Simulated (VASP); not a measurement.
Method: PBE GGA, VASP's PBE PAW potentials (set 64) (plane waves; VASP).

VASP input:

KPOINTS:
```
Automatic mesh
0
Gamma
 14 14 14
0 0 0
```

### INCAR
```
ALGO  =  Normal
EDIFF  =  1E-7
ENCUT  =  600
GGA  =  PE
ISIF  =  2
ISMEAR  =  1
LASPH  =  .TRUE.
LCHARG  =  .FALSE.
LMAXMIX  =  6
LREAL  =  .FALSE.
LWAVE  =  .FALSE.
NELM  =  100
PREC  =  Accurate
SIGMA  =  0.1
SYSTEM  =  TaC
```

**POSCAR**
```
TaC
1
   -0.0000000000     2.2392880874     2.2392880874
    2.2392880874     0.0000000000     2.2392880874
    2.2392880874     2.2392880874     0.0000000000
Ta C
1 1
Direct
  0.0000000000   0.0000000000   0.0000000000
  0.5000000000   0.5000000000   0.5000000000
```

POTCAR, in this order: Ta_pv C (PBE.64 set). Program: vasp_std.

Task: What will the output report for the number of irreducible k-points (NKPTS), number of bands (NBANDS), largest plane-wave count, number of space-group operations, FFT grid (NGX, NGY, NGZ)?

Result: 
| Property | Value |
|---|---|
| number of irreducible k-points (NKPTS) | 104 |
| number of bands (NBANDS) | 11 |
| largest plane-wave count | 760 |
| number of space-group operations | 48 |
| FFT grid (NGX, NGY, NGZ) | 28 × 28 × 28 |

The compound is TaC in the rock salt structure. It was relaxed first. The electron count is odd and the run is not spin-polarised, which forces a metal.
